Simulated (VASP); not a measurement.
VASP input:

KPOINTS:
```
Automatic mesh
0
G
7 7 7
0 0 0
```

File POSCAR:
```
HgS
1
    0.0000000000     2.9250000000     2.9250000000
    2.9250000000     0.0000000000     2.9250000000
    2.9250000000     2.9250000000     0.0000000000
Hg S
1 1
Direct
  0.0000000000   0.0000000000   0.0000000000
  0.2500000000   0.2500000000   0.2500000000
```

### INCAR
```
# general
SYSTEM  = HgS
PREC    = Accurate
ENCUT   = 520
LREAL   = .FALSE.
LASPH   = .TRUE.

# electronic loop
EDIFF   = 1E-6
NELM    = 100
ALGO    = Normal
LMAXMIX = 6
LMIXTAU = .TRUE.

# smearing
ISMEAR  = 0
SIGMA   = 0.05

# functional
METAGGA = R2SCAN

# ions
IBRION  = 2
NSW     = 60
ISIF    = 3
EDIFFG  = -0.01

# output
LWAVE   = .FALSE.
LCHARG  = .FALSE.
```

POTCAR, in this order: Hg S (PBE.64 set). Program: vasp_std.

### Question
Write an equivalent input for the unnamed code.

### Answer
One equivalent input (not run):
Unnamed-code input:
```yaml
crystal:
  lattice:
    - [0.0000000, 2.9250000, 2.9250000]
    - [2.9250000, 0.0000000, 2.9250000]
    - [2.9250000, 2.9250000, 0.0000000]
  atoms:
    - { symbol: Hg, position: [0.0000000, 0.0000000, 0.0000000] }
    - { symbol: S, position: [0.2500000, 0.2500000, 0.2500000] }
kpoints:
  mp_grid: { grid: [7, 7, 7] }
hamiltonian:
  xc: r2scan
  pseudopotentials: { kind: paw }
scf:
  occupations: { method: gaussian, width: 0.05 }
  max_iter: 100
relax:
  max_steps: 60
  f_tol: 0.01
  cell: {}
output: { forces: true, stress: true, eigenvalues: true }
```
The two are equivalent in intent, not identical: each code has its own PAW files, so the cut-off isn't converted (ENCUT is set for VASP's; basis.ecutwfc is left out, and the unnamed code then takes the one that its files recommend); the unnamed code stops its SCF on the density residual and VASP on the energy change (EDIFF).

The compound is HgS in the zinc blende structure, metacinnabar; cinnabar is the stable form. This run relaxes it. Symmetry was kept, so distortions that lower it aren't found.
